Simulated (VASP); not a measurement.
Input:

```yaml
crystal:
  lattice:
    - [3.96799, 0.00000, 0.00000]
    - [0.00000, 3.96799, 0.00000]
    - [0.00000, 0.00000, 3.96799]
  atoms:
    - { symbol: K, position: [0.00000, 0.00000, 0.00000] }
    - { symbol: Mg, position: [0.50000, 0.50000, 0.50000] }
    - { symbol: H, position: [0.50000, 0.00000, 0.50000] }
    - { symbol: H, position: [0.00000, 0.50000, 0.50000] }
    - { symbol: H, position: [0.50000, 0.50000, 0.00000] }
```

These are PBEsol GGA, VASP's PBE PAW potentials (set 64) (plane waves; VASP 6.6.1) values and carry that method's errors. Settings: 400 eV cut-off, 7×7×7 Γ-centred mesh, Gaussian smearing of 0.010 eV, potentials K_sv Mg H.

Question: Give the direction-averaged independent-particle dielectric function (no local fields, no excitons; a broadening of 0.1 eV leaves a tail below the gap, and fine structure carries the noise of the k-mesh).

Answer: 
| ħω (eV) | ε₁ | ε₂ |
|---|---|---|
| 0.00 | 3.81 | 0.00 |
| 0.50 | 3.83 | 0.01 |
| 1.00 | 3.88 | 0.01 |
| 1.50 | 3.96 | 0.02 |
| 2.00 | 4.10 | 0.03 |
| 2.60 | 4.36 | 0.05 |
| 3.10 | 4.68 | 0.08 |
| 3.60 | 5.18 | 0.13 |
| 4.10 | 6.04 | 0.24 |
| 4.60 | 7.92 | 0.67 |
| 5.20 | 10.53 | 6.76 |
| 5.70 | 2.79 | 12.43 |
| 6.20 | -0.81 | 6.55 |
| 6.70 | 0.88 | 6.36 |
| 7.30 | -1.36 | 2.79 |
| 7.80 | -0.68 | 2.86 |
| 8.30 | -0.03 | 2.72 |
| 8.80 | -1.80 | 1.71 |
| 9.30 | -0.22 | 0.94 |
| 9.90 | -0.39 | 1.17 |
| 10.40 | -0.05 | 0.90 |
| 10.90 | 0.24 | 0.69 |
| 11.40 | 0.41 | 0.93 |
| 12.00 | 0.48 | 0.61 |
ε₂ peaks at 5.7 eV (height 12.4), 6.7 eV (height 6.4); ε₁(0) averages 3.81, so the electronic refractive index below the gap tends to √3.81 = 1.95.

The structure comes from a computed database's KMgH3 entry (Pm-3m); how it stands against other phases isn't given here. It was relaxed first.
